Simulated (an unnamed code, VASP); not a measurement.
# AlAs in two plane-wave programs, part 2 of 2

One calculation is typed for both programs; each brings its own data sets. How far apart do they land? The cell is generated by rule, not measured, and may not be a known phase. Of the first pair: The structure shown is the start of the unnamed-code relaxation below; VASP solves that cell, so the two are compared at the walk's first step.

VASP 6.6.1 and the unnamed code.

So far: Starting point; the unnamed code: relaxation, LDA; VASP: single point, LDA, start cell, pair 1.

## 3. VASP: single point, LDA, start cell, pair 1 (continued)

Level of this step: LDA; plane waves and PAW (Al, As); invented cell (VASP).

Numbers of over 12 decimals in the logs are rounded to 6 here.

OUTCAR, selected parts (step 3):

```text
ion  position               nearest neighbor table
   1  0.000  0.000  0.000-   4 2.48   6 2.48   6 2.48   6 2.48
   2  0.333  0.667  0.333-   5 2.48   4 2.48   4 2.48   4 2.48
   3  0.667  0.333  0.667-   6 2.48   5 2.48   5 2.48   5 2.48
   4  0.000  0.000  0.250-   1 2.48   2 2.48   2 2.48   2 2.48
   5  0.333  0.667  0.583-   2 2.48   3 2.48   3 2.48   3 2.48
   6  0.667  0.333  0.917-   3 2.48   1 2.48   1 2.48   1 2.48

  LATTYP: Found a hexagonal cell.
 ALAT       =     4.0590000000
 C/A-ratio  =     2.4420231584

 Subroutine GETGRP returns: Found  6 space group operations
 (whereof  6 operations were pure point group operations)

The static configuration has the point symmetry C_3v.

 Found     24 irreducible k-points:

   k-points           NKPTS =     24   k-points in BZ     NKDIM =     24   number of bands    NBANDS=     18

   dimension x,y,z NGX =    28 NGY =   28 NGZ =   70
   dimension x,y,z NGXF=    56 NGYF=   56 NGZF=  140

   ENCUT  =  400.0 eV  29.40 Ry    5.42 a.u.   6.62  6.62 16.16*2*pi/ulx,y,z

   NELECT =      24.0000    total number of electrons

 k-points in reciprocal lattice and weights: Automatic mesh
   0.00000000  0.00000000  0.00000000       0.007
   0.16666667  0.00000000  0.00000000       0.042
   0.33333333  0.00000000  0.00000000       0.042
   0.50000000  0.00000000  0.00000000       0.021
   0.16666667  0.16666667  0.00000000       0.042
   0.33333333  0.16666667  0.00000000       0.083
   0.33333333  0.33333333  0.00000000       0.014
   0.00000000  0.00000000  0.25000000       0.014
   0.16666667  0.00000000  0.25000000       0.042
[...]
0.33333333  0.16666667  0.50000000       0.083
   0.33333333  0.33333333  0.50000000       0.014

 average (electrostatic) potential at core
       1 -74.7666       2 -74.7666       3 -74.7666       4 -53.3421       5 -53.3421
       6 -53.3421

 E-fermi :   4.1592

 k-point     1 :       0.0000    0.0000    0.0000
  band No.  band energies     occupation
    ...
      8       2.8058      2.00000
      9       2.8059      2.00000
     10       3.4538      2.00000
     11       3.4538      2.00000
     12       3.4630      2.00000
     13       5.0370      0.00000
     14       5.5349      0.00000
     15       5.5349      0.00000
     16       7.6223      0.00000
     17       7.6223      0.00000
    ...

 k-point     2 :       0.1667    0.0000    0.0000
  band No.  band energies     occupation
    ...
      8       1.8088      2.00000
      9       2.2040      2.00000
     10       2.7794      2.00000
     11       3.0682      2.00000
     12       3.1938      2.00000
     13       6.1851      0.00000
     14       6.3069      0.00000
     15       6.6677      0.00000
     16       7.5538      0.00000
     17       8.0103      0.00000
    ...

 k-point     3 :       0.3333    0.0000    0.0000
  band No.  band energies     occupation
    ...
      8       1.1807      2.00000
      9       1.5899      2.00000
     10       2.3962      2.00000
     11       2.4060      2.00000
     12       2.4929      2.00000
     13       5.3980      0.00000
     14       6.3247      0.00000
     15       6.4577      0.00000
     16       6.4760      0.00000
     17       7.8323      0.00000
    ...

  Total       -3.1475885     -3.1475883     -2.8841841     -0.0000000      0.0000000     -0.0000000
  in kB      -35.6575074    -35.6575051    -32.6735264     -0.0000000      0.0000000     -0.0000000
  external PRESSURE =     -34.6628463 kB  Pullay stress =       0.0000000 kB

  energy-cutoff  :      400.00
  volume of cell :      141.43
      direct lattice vectors                 reciprocal lattice vectors
     4.059000000  0.000000000  0.000000000     0.246366100  0.142239539  0.000000000
    -2.029500000  3.515197000  0.000000000     0.000000000  0.284479078  0.000000000
     0.000000000  0.000000000  9.912172000     0.000000000  0.000000000  0.100886062

 POSITION                                       TOTAL-FORCE (eV/Angst)
 -----------------------------------------------------------------------------------
      0.00000      0.00000      0.00000        -0.000000      0.000000     -0.024976
     -0.00000      2.34347      3.30406        -0.000000      0.000000     -0.024976
      2.02950      1.17173      6.60811        -0.000000      0.000000     -0.024976
      0.00000      0.00000      2.47804         0.000000      0.000000      0.024976
     -0.00000      2.34347      5.78210        -0.000000     -0.000000      0.024976
      2.02950      1.17173      9.08616         0.000000      0.000000      0.024976
 -----------------------------------------------------------------------------------
    total drift:                               -0.000000     -0.000001     -0.000222

  FREE ENERGIE OF THE ION-ELECTRON SYSTEM (eV)
  ---------------------------------------------------
  free  energy   TOTEN  =       -31.4483412274 eV

  energy  without entropy=      -31.4483412274  energy(sigma->0) =      -31.44834123

 total charge
# of ion       s       p       d       tot
------------------------------------------
    1        0.410   0.360   0.000   0.770
    2        0.410   0.360   0.000   0.770
    3        0.410   0.360   0.000   0.770
    4        1.204   1.659   0.022   2.886
    5        1.204   1.659   0.022   2.886
    6        1.204   1.659   0.022   2.886
--------------------------------------------------
tot          4.843   6.057   0.067  10.967

[... 3 further parts left out ...]
```

The gap is read on the k-mesh alone, so it is an upper bound where the band edges lie off the mesh.

## 4. Differences

Known differences besides the potentials themselves: the two LDA forms differ slightly; fixed occupations in the unnamed code, narrow Gaussian smearing in VASP; the data sets hold 54 valence electrons in the unnamed code (on its default PAW (the set named soft_2) files) and 24 in VASP; the cutoff is 420 eV in the unnamed code and 400 eV in VASP; VASP's log shows a relativistic correction to its local exchange, the unnamed code's none. Total energies have different zeros and are not compared.

The forces differ by 0.41 meV/Å r.m.s.; no other quantity is compared for this pair.

## 5. The unnamed code: relaxation, LDA

This run makes the geometry at which the two programs are then compared. The cell compared in this pair holds 137.62 Å³, against 141.43 Å³ for the pair before.

The structure compared here is the end of the unnamed-code relaxation.

This is the run of step 2 again, met here at its other cell.

## 6. VASP: single point, LDA, cell relaxed in part, pair 2

The same cell, functional (in two slightly different forms) and mesh now go to VASP, with its own data sets.

INCAR

```
SYSTEM = AlAs
PREC = Accurate
ENCUT = 500
EDIFF = 1E-06
NELM = 120
ISMEAR = 0
SIGMA = 0.01
LREAL = .FALSE.
ALGO = Normal
GGA = CA
NBANDS = 18
LORBIT = 11
LWAVE = .FALSE.
LCHARG = .FALSE.
ISIF = 2
LASPH = .TRUE.
GGA_COMPAT = .FALSE.
EFERMI = MIDGAP
KPAR = 2
```

POSCAR

```
AlAs
1.0
    4.0590000000      0.0000000000      0.0000000000
   -2.0295000000      3.5151971140      0.0000000000
    0.0000000000      0.0000000000      9.6449951799
Al As
3 3
Direct
    0.0000000000      0.0000000000      0.9984839223
    0.3333333333      0.6666666667      0.3318172556
    0.6666666667      0.3333333333      0.6651505890
    0.0000000000      0.0000000000      0.2515160777
    0.3333333333      0.6666666667      0.5848494110
    0.6666666667      0.3333333333      0.9181827444
```

KPOINTS

```
Automatic mesh
0
Gamma
6 6 4
0 0 0
```

PAW data sets: Al and As (LDA family, release 64).

The run is started by

```bash
$ mpirun -np 2 vasp_std
```

The program printed:

```text
[... set-up lines as in an earlier step ...]
 entering main loop
       N       E                     dE             d eps       ncg     rms          rms(c)
DAV:   1     0.705357201153E+02    0.70536E+02   -0.87665E+03   864   0.102E+03
DAV:   2    -0.264679561163E+02   -0.97004E+02   -0.94155E+02  1146   0.155E+02
DAV:   3    -0.323645886059E+02   -0.58966E+01   -0.58815E+01  1134   0.401E+01
DAV:   4    -0.324316384932E+02   -0.67050E-01   -0.67022E-01  1174   0.489E+00
[...]
DAV:  10    -0.314858480753E+02   -0.31883E-04   -0.93615E-05  1208   0.480E-02    0.136E-02
DAV:  11    -0.314858454194E+02    0.26559E-05   -0.11083E-05  1052   0.180E-02    0.828E-03
DAV:  12    -0.314858448007E+02    0.61870E-06   -0.12480E-06   722   0.536E-03
   1 F= -.31485845E+02 E0= -.31485845E+02  d E =0.000000E+00
```

From OUTCAR (step 6):

```text
  Total       -2.3230622     -2.3230622      0.2691185      0.0000000      0.0000000      0.0000000
  in kB      -27.0458526    -27.0458526      3.1331664      0.0000000      0.0000000      0.0000000
  external PRESSURE =     -16.9861796 kB  Pullay stress =       0.0000000 kB

 POSITION                                       TOTAL-FORCE (eV/Angst)
 -----------------------------------------------------------------------------------
      0.00000      0.00000      9.63037        -0.000000     -0.000000     -0.003879
     -0.00000      2.34346      3.20038        -0.000000      0.000000     -0.003879
      2.02950      1.17173      6.41537        -0.000000      0.000000     -0.003879
      0.00000      0.00000      2.42587         0.000000     -0.000000      0.003879
     -0.00000      2.34346      5.64087         0.000000     -0.000000      0.003879
      2.02950      1.17173      8.85587         0.000000     -0.000000      0.003879
 -----------------------------------------------------------------------------------
    total drift:                                0.000000     -0.000000     -0.000934

  FREE ENERGIE OF THE ION-ELECTRON SYSTEM (eV)
  ---------------------------------------------------
  free  energy   TOTEN  =       -31.4858448007 eV

  energy  without entropy=      -31.4858448007  energy(sigma->0) =      -31.48584480

[... 1 part as in an earlier step ...]

[... 2 further parts left out ...]
[key lines of the parts left out:]
E-fermi :   4.4301
```

The run ends at a pressure of -1.70 GPa, with forces up to 0.0039 eV/Å.

## 7. Side by side

What differs besides the data sets and the points named for the pairs above, as far as they apply: the data sets hold 54 valence electrons in the unnamed code (on its default PAW (the set named soft_2) files) and 24 in VASP; the cutoff is 420 eV in the unnamed code and 500 eV in VASP; the unnamed code's pressure holds a Pulay correction, VASP's none. Total energies have different zeros and are not compared.

Both answers:

| quantity | unnamed code | VASP | difference |
| --- | --- | --- | --- |
| pressure (GPa) | -2.01 | -1.70 | -0.31 |
| gap on the k mesh (eV) | 1.186 | 1.173 | +0.013 |

The largest component of a force difference here is 4 meV/Å. A gap on the mesh is an upper bound, since the band edges may lie between its points.

## 8. Outcome

* r.m.s. force difference (single point, LDA, start cell, pair 1): 0.41 meV/Å
* difference in gap on the k mesh (single point, LDA, cell relaxed in part, pair 2): 0.013 eV

What this shows: The difference in gap on the k mesh is 0.013 eV (single point, LDA, cell relaxed in part, pair 2), within the 0.08 eV picked in this series as the mark of a large difference. The data sets hold unlike numbers of valence electrons (54 in the unnamed code and 24 in VASP), so part of the differences may come from the potentials. How closely two codes agree says nothing of how well the functional describes the real material.

[Lines on the potential files, build, host, timing and source positions are cut from VASP's logs without a mark.]

[Logs are printed without paths, hosts, clocks, repeated set-up lines and the standing remarks that a program may print on its own settings, such as how far it seeks lower states.]

[Hosts, paths, dates, database ids (printed as entryN), source tags and the programs' standing remarks are cut or masked in the printed files.]

[VASP runs that did not converge can be left out without a line of their own.]
